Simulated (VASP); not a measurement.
# MoPd (Pm-3m) in VASP: single point with r2SCAN

Aim: the single point of MoPd with r2SCAN.

All numbers are computed with VASP 6.6.1; they aren't measurements. Logs are shortened: lines on timing, memory, paths and dates and some standing lists are left out, and cuts for length are marked.

## Step 1: The cell of the first run

Symmetry: Pm-3m, No. 221, cubic system. Conventional cell: a = 3.063 Å, b = 3.063 Å, c = 3.063 Å, α = 90.00°, β = 90.00°, γ = 90.00°. Within 3.5 Å of Pd (site symmetry m-3m) lie 8 Mo at 2.65 Å and 6 Pd at 3.06 Å. Mo (site symmetry m-3m) has 8 Pd at 2.65 Å and 6 Mo at 3.06 Å within 3.5 Å.

## Step 2: Single point, r2SCAN

Contents of POSCAR:

```
MoPd
1.0
    3.0633660000      0.0000000000      0.0000000000
    0.0000000000      3.0633660000      0.0000000000
    0.0000000000      0.0000000000      3.0633660000
Pd Mo
1 1
Direct
    0.0000000000      0.0000000000      0.0000000000
    0.5000000000      0.5000000000      0.5000000000
```

Contents of INCAR.step1:

```
SYSTEM = MoPd
  ALGO = Normal
  EDIFF = 1E-5
  ENCUT = 550
  GGA = PE
  GGA_COMPAT = .False.
  ISMEAR = 1
  LASPH = .True.
  LCHARG = .False.
  LREAL = .False.
  LWAVE = .True.
  NBANDS = 19
  NELM = 120
  PREC = Accurate
  SIGMA = 0.1279
```

Contents of INCAR.step2:

```
SYSTEM = MoPd
  ALGO = Normal
  EDIFF = 1E-6
  ENCUT = 550
  GGA_COMPAT = .False.
  ISIF = 2
  ISMEAR = 1
  ISTART = 1
  LASPH = .True.
  LCHARG = .False.
  LMIXTAU = .True.
  LREAL = .False.
  LWAVE = .False.
  METAGGA = R2SCAN
  NBANDS = 19
  NELM = 120
  PREC = Accurate
  SIGMA = 0.1279
```

Contents of KPOINTS:

```
k-points
0
Gamma
  8 8 8
  0 0 0
```

Potentials or basis: VASP PAW PBE potentials, release 64 (Pd, Mo_sv).

Run with:

```sh
> cat potpaw_PBE.64/Pd/POTCAR potpaw_PBE.64/Mo_sv/POTCAR > POTCAR
> cp INCAR.step1 INCAR
> mpirun -np 1 vasp_std > vasp.out
> cp INCAR.step2 INCAR
> mpirun -np 1 vasp_std > vasp.out
```

OUTCAR:

```text
SYSTEM = MoPd
   EDIFF = 1E-6
   ENCUT = 550
   ISIF = 2
   ISMEAR = 1
   ISTART = 1
   LASPH = .True.
   LREAL = .False.
   METAGGA = R2SCAN
   NELM = 120
   PREC = Accurate

 ion  position               nearest neighbor table
   1  0.000  0.000  0.000-   2 2.65   2 2.65   2 2.65   2 2.65   2 2.65   2 2.65   2 2.65   2 2.65

   2  0.500  0.500  0.500-   1 2.65   1 2.65   1 2.65   1 2.65   1 2.65   1 2.65   1 2.65   1 2.65

  LATTYP: Found a simple cubic cell.
 ALAT       =     3.0633660000

  Lattice vectors:

 A1 = (   3.0633660000,   0.0000000000,   0.0000000000)
 A2 = (   0.0000000000,   3.0633660000,   0.0000000000)
 A3 = (   0.0000000000,   0.0000000000,   3.0633660000)

Analysis of symmetry for initial positions (statically):
=====================================================================
 Subroutine PRICEL returns:
 Original cell was already a primitive cell.

 Routine SETGRP: Setting up the symmetry group for a
 simple cubic supercell.

 Subroutine GETGRP returns: Found 48 space group operations
 (whereof 48 operations were pure point group operations)
 out of a pool of 48 trial point group operations.

The static configuration has the point symmetry O_h .

Analysis of symmetry for dynamics (positions and initial velocities):
=====================================================================
 Subroutine PRICEL returns:
 Original cell was already a primitive cell.

 Routine SETGRP: Setting up the symmetry group for a
 simple cubic supercell.

 Subroutine GETGRP returns: Found 48 space group operations
 (whereof 48 operations were pure point group operations)
 out of a pool of 48 trial point group operations.

The dynamic configuration has the point symmetry O_h .

 Subroutine INISYM returns: Found 48 space group operations
 (whereof 48 operations are pure point group operations),
 and found     1 'primitive' translations

----------------------------------------------------------------------------------------

                                     Primitive cell

  volume of cell :      28.7473

  direct lattice vectors                    reciprocal lattice vectors
     3.063366000  0.000000000  0.000000000     0.326438303  0.000000000  0.000000000
     0.000000000  3.063366000  0.000000000     0.000000000  0.326438303  0.000000000
     0.000000000  0.000000000  3.063366000     0.000000000  0.000000000  0.326438303

  length of vectors
     3.063366000  3.063366000  3.063366000     0.326438303  0.326438303  0.326438303

  position of ions in fractional coordinates (direct lattice)
     0.000000000  0.000000000  0.000000000
     0.500000000  0.500000000  0.500000000

  ion indices of the primitive-cell ions
   primitive index   ion index
                 1           1
                 2           2

----------------------------------------------------------------------------------------

 KPOINTS: k-points

Automatic generation of k-mesh.
 Grid dimensions read from file:
 generate k-points for:    8    8    8

 Generating k-lattice:

  Cartesian coordinates                     Fractional coordinates (reciprocal lattice)
     0.040804788  0.000000000  0.000000000     0.125000000  0.000000000  0.000000000
     0.000000000  0.040804788  0.000000000     0.000000000  0.125000000  0.000000000
     0.000000000  0.000000000  0.040804788     0.000000000  0.000000000  0.125000000

  Length of vectors
     0.040804788  0.040804788  0.040804788

  Shift w.r.t. Gamma in fractional coordinates (k-lattice)
     0.000000000  0.000000000  0.000000000

 Subroutine IBZKPT returns following result:
 ===========================================

 Found     35 irreducible k-points:

 Following reciprocal coordinates:
            Coordinates               Weight
  0.000000  0.000000  0.000000      1.000000
  0.125000  0.000000  0.000000      6.000000
  0.250000  0.000000  0.000000      6.000000
  0.375000  0.000000  0.000000      6.000000
  0.500000  0.000000  0.000000      3.000000
  0.125000  0.125000  0.000000     12.000000
[... 16 lines left out ...]
  0.375000  0.375000  0.125000     24.000000
  0.500000  0.375000  0.125000     24.000000
 [... further k-points ...]
   k-points           NKPTS =     35   k-points in BZ     NKDIM =     35   number of bands    NBANDS=     19
   number of dos      NEDOS =    301   number of ions     NIONS =      2
   total plane-waves  NPLWV =  13824
   dimension x,y,z NGX =    24 NGY =   24 NGZ =   24
   dimension x,y,z NGXF=    48 NGYF=   48 NGZF=   48
   ions per type =               1   1
   NGX,Y,Z   is equivalent  to a cutoff of  13.02, 13.02, 13.02 a.u.
   NGXF,Y,Z  is equivalent  to a cutoff of  26.05, 26.05, 26.05 a.u.
 SYSTEM =  MoPd
   PREC   = accura    normal or accurate (medium, high low for compatibility)
   ISTART =      1    job   : 0-new  1-cont  2-samecut
   ICHARG =      0    charge: 1-file 2-atom 10-const
   ISPIN  =      1    spin polarized calculation?
   LNONCOLLINEAR =      F non collinear calculations
   LSORBIT =      F    spin-orbit coupling
   LASPH  =      T    aspherical Exc in radial PAW
   ENCUT  =  550.0 eV  40.42 Ry    6.36 a.u.   5.86  5.86  5.86*2*pi/ulx,y,z
   NELM   =    120;   NELMIN=  2; NELMDL=  0     # of ELM steps
   EDIFF  = 0.1E-05   stopping-criterion for ELM
   LREAL  =      F    real-space projection
   EDIFFG = 0.1E-04   stopping-criterion for IOM
   NSW    =      0    number of steps for IOM
   IBRION =     -1    ionic relax: 0-MD 1-quasi-New 2-CG
   NFREE  =      0    steps in history (QN), initial steepest desc. (CG)
   ISIF   =      2    stress and relaxation
   ISYM   =      2    0-nonsym 1-usesym 2-fastsym
   POTIM  = 0.5000    time-step for ionic-motion
   TEBEG  =    0.0;   TEEND  =   0.0 temperature during run
   PSTRESS=    0.0 pullay stress
   NELECT =      24.0000    total number of electrons
   NUPDOWN=      -1.0000    fix difference up-down
   EMIN   =  10.00;   EMAX   =-10.00  energy-range for DOS
   EFERMI =   0.00;   METHOD = LEGACY
   ISMEAR =     1;   SIGMA  =   0.13  broadening in eV -4-tet -1-fermi 0-gaus
   EFERMI_NEDOS =   21; number of points for ismear=-14 and -15
   IALGO  =     38    algorithm
   IMIX   =      4    mixing-type and parameters
     AMIX     =   0.40;   BMIX     =  1.00
     AMIX_MAG =   1.60;   BMIX_MAG =  1.00
  volume/ion in A,a.u.               =      14.37        97.00
  Fermi-wavevector in a.u.,A,eV,Ry     =   1.541510  2.913032 32.330888  2.376253
  Thomas-Fermi vector in A             =   2.647446
   LORBIT       =      0    0 simple, 1 ext, 2 COOP (PROOUT), +10 PAW based schemes
   METAGGA = R2SCAN    functional components
   LHFCALC =     F    Hartree Fock is set to
   AEXX    =    0.0000 exact exchange contribution
   IVDW    =     0    specifies the selected vdW correction
   LEPSILON=     F    determine dielectric tensor
   LRPA    =     F    only Hartree local field effects (RPA)
 non-spin polarized calculation
 Methfessel and Paxton  Order N= 1 SIGMA  =   0.13
  energy-cutoff  :      550.00
  volume of cell :       28.75
 maximum number of plane-waves:       860
 NGX is ok and might be reduce to    24
   NGX = 11   NGY = 11   NGZ = 11

 number of electron      23.9999996 magnetization

 Free energy of the ion-electron system (eV)
  ---------------------------------------------------
  ext. energy  EPLUGINS =         0.00000000
  ---------------------------------------------------
  free energy    TOTEN  =       -47.79146649 eV

  energy without entropy =      -47.78736812  energy(sigma->0) =      -47.79010037

 E-fermi :  12.5756     XC(G=0): -14.8666

 val. band max:       12.5654683464   @ k =   0.2500   0.1250   0.0000
 cond. band min:      12.5790345838   @ k =   0.2500   0.2500   0.1250
 fundamental gap:      0.0135662374
 Fermi energy:        12.5756158990

 k-point     1 :       0.0000    0.0000    0.0000
  band No.  band energies     occupation
      1     -50.5023      2.00000
      2     -23.6975      2.00000
      3     -23.6975      2.00000
      4     -23.6975      2.00000
      5       4.2005      2.00000
      6       5.7940      2.00000
[... 11 lines left out ...]
     18      21.9215      0.00000
     19      29.9841      0.00000

 k-point     2 :       0.1250    0.0000    0.0000
  band No.  band energies     occupation
      1     -50.4971      2.00000
      2     -23.7558      2.00000
      3     -23.6947      2.00000
      4     -23.6947      2.00000
      5       4.5552      2.00000
      6       5.9570      2.00000
[... 11 lines left out ...]
     18      22.9929      0.00000
     19      29.6473      0.00000

 k-point     3 :       0.2500    0.0000    0.0000
  band No.  band energies     occupation
      1     -50.4844      2.00000
      2     -23.8946      2.00000
      3     -23.6879      2.00000
      4     -23.6879      2.00000
      5       5.5233      2.00000
      6       6.4218      2.00000
[... 11 lines left out ...]
     18      25.4175      0.00000
     19      29.1431      0.00000

 k-point     4 :       0.3750    0.0000    0.0000
  band No.  band energies     occupation
      1     -50.4718      2.00000
      2     -24.0308      2.00000
      3     -23.6811      2.00000
      4     -23.6811      2.00000
      5       6.7391      2.00000
      6       7.0783      2.00000
[... 11 lines left out ...]
     18      28.3445      0.00000
     19      28.8315      0.00000

 k-point     5 :       0.5000    0.0000    0.0000
  band No.  band energies     occupation
      1     -50.4665      2.00000
      2     -24.0864      2.00000
      3     -23.6783      2.00000
      4     -23.6783      2.00000
      5       7.3141      2.00000
      6       7.4957      2.00000
[... 11 lines left out ...]
     18      28.7336      0.00000
     19      30.4363      0.00000
[... 334 lines left out ...]
      2     -23.9953      2.00000
      3     -23.8528      2.00000
      4     -23.7162      2.00000
      5       6.6965      2.00000
      6       7.0123      2.00000
[... 11 lines left out ...]
     18      26.3618      0.00000
     19      27.3794      0.00000

 k-point    22 :       0.5000    0.2500    0.1250
  band No.  band energies     occupation
      1     -50.4478      2.00000
      2     -24.0471      2.00000
      3     -23.8472      2.00000
      4     -23.7115      2.00000
      5       6.8182      2.00000
      6       6.8405      2.00000
[... 11 lines left out ...]
     18      25.5541      0.00000
     19      26.8492      0.00000

 k-point    23 :       0.3750    0.3750    0.1250
  band No.  band energies     occupation
      1     -50.4419      2.00000
      2     -23.9803      2.00000
      3     -23.9714      2.00000
      4     -23.7041      2.00000
      5       6.4417      2.00000
      6       6.5887      2.00000
[... 11 lines left out ...]
     18      25.3084      0.00000
     19      26.6852      0.00000

 k-point    24 :       0.5000    0.3750    0.1250
  band No.  band energies     occupation
      1     -50.4374      2.00000
      2     -24.0261      2.00000
      3     -23.9680      2.00000
      4     -23.6991      2.00000
      5       6.3712      2.00000
      6       6.3743      2.00000
[... 11 lines left out ...]
     18      23.8511      0.00000
     19      26.5532      0.00000

 [... further k-points ...]

------------------------ aborting loop because EDIFF is reached ----------------------------------------

  FORCE on cell =-STRESS in cart. coord.  units (eV):
  Direction    XX          YY          ZZ          XY          YZ          ZX
  --------------------------------------------------------------------------------------
  -------------------------------------------------------------------------------------
  Total        3.8367750      3.8367750      3.8367750     -0.0000000      0.0000000     -0.0000000
  in kB      213.8357170    213.8357170    213.8357170     -0.0000000      0.0000000     -0.0000000
  external PRESSURE =     213.8357170 kB  Pullay stress =       0.0000000 kB

 VOLUME and BASIS-vectors are now :
 -----------------------------------------------------------------------------
  energy-cutoff  :      550.00
  volume of cell :       28.75
      direct lattice vectors                 reciprocal lattice vectors
     3.063366000  0.000000000  0.000000000     0.326438303  0.000000000  0.000000000
     0.000000000  3.063366000  0.000000000     0.000000000  0.326438303  0.000000000
     0.000000000  0.000000000  3.063366000     0.000000000  0.000000000  0.326438303

 POSITION                                       TOTAL-FORCE (eV/Angst)
 -----------------------------------------------------------------------------------
      0.00000      0.00000      0.00000         0.000000      0.000000      0.000000
      1.53168      1.53168      1.53168         0.000000      0.000000      0.000000
 -----------------------------------------------------------------------------------
    total drift:                                0.000000     -0.000000     -0.000000

  FREE ENERGIE OF THE ION-ELECTRON SYSTEM (eV)
  ---------------------------------------------------
  free  energy   TOTEN  =       -47.7914664900 eV

  energy  without entropy=      -47.7873681242  energy(sigma->0) =      -47.79010037
```

It took 44 s on 1 thread of Intel Xeon 8481C, shared host; peak memory 0.16 GiB.

Results:

```
Free energy            : -47.7915 eV
Pressure               : 21.4 GPa
Band gap on the k mesh : zero (bands 12 and 13 overlap by 1.78 eV)
```

Caveat: the cell stands under pressure; the PAW data sets were made with another functional, which shifts forces and pressure a little.
